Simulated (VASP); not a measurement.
Method: SCAN meta-GGA, VASP's PBE PAW potentials (set 64) (plane waves; VASP 6.6.1).

A VASP calculation is set up with these files.

**POSCAR**
```
TiS2
1
    1.7129936758    -2.9669924566     0.0000000000
    1.7129936758     2.9669924566     0.0000000000
    0.0000000000     0.0000000000     5.8261339394
Ti S
1 2
Direct
  0.0000000000   0.0000000000   1.0000000000
  0.3333330000   0.6666670000   0.2395654080
  0.6666670000   0.3333330000   0.7604345920
```

KPOINTS:
```
Automatic mesh
0
Gamma
8 8 4
0 0 0
```

INCAR:
```
! general
SYSTEM   =  TiS2
PREC     =  Accurate
ENCUT    =  520
LREAL    =  .FALSE.   ! projection in real space or not
LASPH    =  .TRUE.

! electronic loop
EDIFF    =  1E-7
NELM     =  100
ALGO     =  Normal   ! blocked Davidson
LMAXMIX  =  4
LMIXTAU  =  .TRUE.

! smearing
ISMEAR   =  0
SIGMA    =  0.05   ! width (eV)

! functional
METAGGA  =  SCAN

! ions
IBRION   =  2   ! conjugate gradients
NSW      =  30   ! most ionic steps
ISIF     =  4
EDIFFG   =  -0.01   ! ionic stop

! output
LWAVE    =  .FALSE.
LCHARG   =  .FALSE.
```

POTCAR, in this order: Ti_sv S (PBE.64 set). Program: vasp_std.

The run wrote:

### OUTCAR
```
 ion  position               nearest neighbor table
   1  0.000  0.000  0.000-   2 2.42   3 2.42   3 2.42   2 2.42   3 2.42   2 2.42
   2  0.333  0.667  0.240-   1 2.42   1 2.42   1 2.42
   3  0.667  0.333  0.760-   1 2.42   1 2.42   1 2.42
  LATTYP: Found a hexagonal cell.
 ALAT       =     3.4259876782
 C/A-ratio  =     1.7005706052
 Subroutine PRICEL returns:
 Original cell was already a primitive cell.
 Subroutine GETGRP returns: Found 12 space group operations
The static configuration has the point symmetry D_3d.
The dynamic configuration has the point symmetry D_3d.
 Subroutine INISYM returns: Found 12 space group operations
 Subroutine IBZKPT returns following result:
 Found     35 irreducible k-points:

 Following reciprocal coordinates:
            Coordinates               Weight
  0.000000  0.000000  0.000000      1.000000
  0.125000  0.000000  0.000000      6.000000
  0.250000  0.000000  0.000000      6.000000
  0.375000  0.000000  0.000000      6.000000
  0.500000  0.000000  0.000000      3.000000
  0.125000  0.125000  0.000000      6.000000
  0.250000  0.125000  0.000000     12.000000
  0.375000  0.125000  0.000000     12.000000
  0.250000  0.250000  0.000000      6.000000
  0.375000  0.250000  0.000000      6.000000
  0.000000  0.000000  0.250000      2.000000
  0.125000  0.000000  0.250000      6.000000
  0.000000  0.125000  0.250000      6.000000
  0.250000  0.000000  0.250000      6.000000
  0.000000  0.250000  0.250000      6.000000
  0.375000  0.000000  0.250000      6.000000
  0.000000  0.375000  0.250000      6.000000
  0.500000  0.000000  0.250000      6.000000
  0.125000  0.125000  0.250000     12.000000
  0.250000  0.125000  0.250000     12.000000
 -0.125000  0.375000  0.250000     12.000000
  0.375000  0.125000  0.250000     12.000000
 -0.125000  0.500000  0.250000     12.000000
  0.250000  0.250000  0.250000     12.000000
  0.375000  0.250000  0.250000     12.000000
  0.000000  0.000000  0.500000      1.000000
  0.125000  0.000000  0.500000      6.000000
  0.250000  0.000000  0.500000      6.000000
  0.375000  0.000000  0.500000      6.000000
  0.500000  0.000000  0.500000      3.000000
  0.125000  0.125000  0.500000      6.000000
  0.250000  0.125000  0.500000     12.000000
  0.375000  0.125000  0.500000     12.000000
  0.250000  0.250000  0.500000      6.000000
  0.375000  0.250000  0.500000      6.000000
   k-points           NKPTS =     35   k-points in BZ     NKDIM =     35   number of bands    NBANDS=     16
   number of dos      NEDOS =    301   number of ions     NIONS =      3
   total plane-waves  NPLWV =  37632
   dimension x,y,z NGX =    28 NGY =   28 NGZ =   48
   dimension x,y,z NGXF=    56 NGYF=   56 NGZF=   96
   ions per type =               1   2
   PREC   = accura    normal or accurate (medium, high low for compatibility)
   ISTART =      0    job   : 0-new  1-cont  2-samecut
   ICHARG =      2    charge: 1-file 2-atom 10-const
   ISPIN  =      1    spin polarized calculation?
   LNONCOLLINEAR =      F non collinear calculations
   LSORBIT =      F    spin-orbit coupling
   INIWAV =      1    electr: 0-lowe 1-rand  2-diag
   ENCUT  =  520.0 eV  38.22 Ry    6.18 a.u.   6.37  6.37 10.83*2*pi/ulx,y,z
   NELM   =    100;   NELMIN=  2; NELMDL= -5     # of ELM steps
   EDIFF  = 0.1E-06   stopping-criterion for ELM
   LREAL  =      F    real-space projection
   NLSPLINE    = F    spline interpolate recip. space projectors
   LMAXMIX     =    4 max onsite mixed and CHGCAR
   VOSKOWN=      0    Vosko Wilk Nusair interpolation
   EDIFFG = -.1E-01   stopping-criterion for IOM
   NSW    =     30    number of steps for IOM
...
```

**OSZICAR**
```
       N       E                     dE             d eps       ncg     rms          rms(c)
DAV:   1     0.194675708231E+03    0.19468E+03   -0.12110E+04  1120   0.153E+03
DAV:   2    -0.258550029892E+02   -0.22053E+03   -0.21875E+03  1240   0.392E+02
DAV:   3    -0.485459506718E+02   -0.22691E+02   -0.22224E+02  1776   0.114E+02
DAV:   4    -0.491653898767E+02   -0.61944E+00   -0.61895E+00  1520   0.194E+01
DAV:   5    -0.491922097596E+02   -0.26820E-01   -0.26819E-01  1784   0.334E+00    0.159E+01
DAV:   6    -0.419844109581E+02    0.72078E+01   -0.34710E+01  1456   0.619E+01    0.951E+00
DAV:   7    -0.399065111242E+02    0.20779E+01   -0.12327E+01  1504   0.253E+01    0.617E+00
DAV:   8    -0.393042647699E+02    0.60225E+00   -0.42685E+00  1512   0.162E+01    0.342E+00
DAV:   9    -0.399824207976E+02   -0.67816E+00   -0.11007E+00  1120   0.883E+00    0.107E+00
DAV:  10    -0.397448254029E+02    0.23760E+00   -0.42849E-01  1224   0.628E+00    0.430E-01
DAV:  11    -0.397869372897E+02   -0.42112E-01   -0.87303E-02  1248   0.262E+00    0.358E-01
DAV:  12    -0.397935622897E+02   -0.66250E-02   -0.10003E-02  1152   0.112E+00    0.313E-01
DAV:  13    -0.397927414109E+02    0.82088E-03   -0.17046E-02  1376   0.133E+00    0.992E-02
DAV:  14    -0.397925319126E+02    0.20950E-03   -0.73866E-04  1296   0.321E-01    0.700E-02
DAV:  15    -0.397936542352E+02   -0.11223E-02   -0.62775E-04  1224   0.296E-01    0.237E-02
DAV:  16    -0.397936508785E+02    0.33566E-05   -0.88952E-05  1552   0.908E-02    0.123E-02
DAV:  17    -0.397936624662E+02   -0.11588E-04   -0.13658E-05  1160   0.465E-02    0.445E-03
DAV:  18    -0.397936676797E+02   -0.52135E-05   -0.81137E-06  1360   0.309E-02    0.270E-03
DAV:  19    -0.397936674877E+02    0.19196E-06   -0.67558E-07  1256   0.900E-03    0.235E-03
DAV:  20    -0.397936666527E+02    0.83494E-06   -0.68567E-07  1360   0.656E-03    0.279E-03
DAV:  21    -0.397936674734E+02   -0.82066E-06   -0.46192E-07  1144   0.882E-03    0.616E-04
DAV:  22    -0.397936676796E+02   -0.20619E-06   -0.47658E-08   704   0.261E-03    0.695E-04
DAV:  23    -0.397936678646E+02   -0.18501E-06   -0.14385E-08   696   0.124E-03    0.523E-04
DAV:  24    -0.397936678721E+02   -0.75065E-08   -0.12413E-08   624   0.107E-03
   1 F= -.39793668E+02 E0= -.39793667E+02  d E =-.397937E+02
       N       E                     dE             d eps       ncg     rms          rms(c)
DAV:   1    -0.397937947444E+02   -0.12688E-03   -0.50056E-03  1144   0.868E-01    0.676E-02
DAV:   2    -0.397937373634E+02    0.57381E-04   -0.73591E-04  1184   0.218E-01    0.482E-02
DAV:   3    -0.397937145391E+02    0.22824E-04   -0.20922E-04  1456   0.123E-01    0.226E-02
DAV:   4    -0.397937084084E+02    0.61307E-05   -0.40024E-05  1304   0.503E-02    0.793E-03
DAV:   5    -0.397937073706E+02    0.10379E-05   -0.50319E-06  1248   0.249E-02    0.490E-03
DAV:   6    -0.397937074012E+02   -0.30625E-07   -0.13251E-06  1264   0.134E-02    0.184E-03
DAV:   7    -0.397937072307E+02    0.17045E-06   -0.12189E-07   840   0.378E-03    0.110E-03
DAV:   8    -0.397937067779E+02    0.45288E-06   -0.13179E-07   656   0.431E-03    0.236E-04
DAV:   9    -0.397937069184E+02   -0.14056E-06   -0.42673E-08   592   0.242E-03    0.801E-05
DAV:  10    -0.397937068399E+02    0.78547E-07   -0.39837E-09   600   0.737E-04
   2 F= -.39793707E+02 E0= -.39793706E+02  d E =-.389678E-04
```

OUTCAR:
```
------------------------ aborting loop because EDIFF is reached ----------------------------------------
  FORCE on cell =-STRESS in cart. coord.  units (eV):
  Direction    XX          YY          ZZ          XY          YZ          ZX
  --------------------------------------------------------------------------------------
  Total       -0.0099578     -0.0099578      0.0235417      0.0000000     -0.0000000      0.0000000
  in kB       -0.2693968     -0.2693969      0.6368928      0.0000000     -0.0000000      0.0000000
  external PRESSURE =       0.0326997 kB  Pullay stress =       0.0000000 kB
  volume of cell :       59.22
      direct lattice vectors                 reciprocal lattice vectors
     1.712354079 -2.965884642  0.000000000     0.291995684 -0.168583765  0.000000000
     1.712354079  2.965884642 -0.000000000     0.291995684  0.168583765  0.000000000
    -0.000000000  0.000000000  5.830487095     0.000000000  0.000000000  0.171512257
 POSITION                                       TOTAL-FORCE (eV/Angst)
 -----------------------------------------------------------------------------------
      0.00000      0.00000      0.00000         0.000000      0.000000      0.000000
      1.71235      0.98863      1.39675        -0.000000      0.000000     -0.006487
      1.71235     -0.98863      4.43373         0.000000     -0.000000      0.006487
 -----------------------------------------------------------------------------------
    total drift:                               -0.000000      0.000000      0.000000
  FREE ENERGIE OF THE ION-ELECTRON SYSTEM (eV)
  ---------------------------------------------------
  free  energy   TOTEN  =       -39.7937068399 eV

  energy  without entropy=      -39.7937048332  energy(sigma->0) =      -39.79370584

 reached required accuracy - stopping structural energy minimisation
```
(Selected blocks of OUTCAR.)

**CONTCAR**
```
TiS2
   1.00000000000000
     1.7123540792623158   -2.9658846424459782    0.0000000000000000
     1.7123540792623158    2.9658846424459782   -0.0000000000000000
    -0.0000000000000000    0.0000000000000000    5.8304870946316179
  Ti              S
     1     2
Direct
     0.0000000000000000    0.0000000000000000    0.0000000000000000
     0.3333330000000032    0.6666669999999968    0.2395603919726223
     0.6666669999999968    0.3333330000000032    0.7604396080273778
```

The compound is TiS2 in the 1T layered structure. This run relaxes it. Symmetry was kept, so distortions that lower it aren't found.
